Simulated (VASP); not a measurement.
```xyz
2
Lattice="0.0000 2.9437 2.9437 2.9437 0.0000 2.9437 2.9437 2.9437 0.0000" Properties=species:S:1:pos:R:3 pbc="T T T"
Cd     0.0000     0.0000     0.0000
S      1.4719     1.4719     1.4719
```

These are r2SCAN meta-GGA, VASP's PBE PAW potentials (set 64) (plane waves; VASP 6.6.1) values and carry that method's errors. Numerical set-up: 520 eV cut-off, 9×9×9 Γ-centred mesh, tetrahedra with Blöchl corrections, potentials Cd S.

Problem. The job: CdS (zinc blende), 2 atoms, r2SCAN, static run plus bands along high-symmetry lines (six segments of 10 k-points each), 520 eV, 9×9×9 Γ-centred mesh. Roughly how much core time does it take on a busy server core?

Solution. About 60 core-seconds (one run on a shared machine, a rough figure). It had 35 irreducible k-points on the mesh, besides those of the band path, 13 bands, up to 1387 plane waves and 19 electronic steps.

The compound is CdS in the zinc blende structure, a metastable form; wurtzite is the usual one. It was relaxed first.
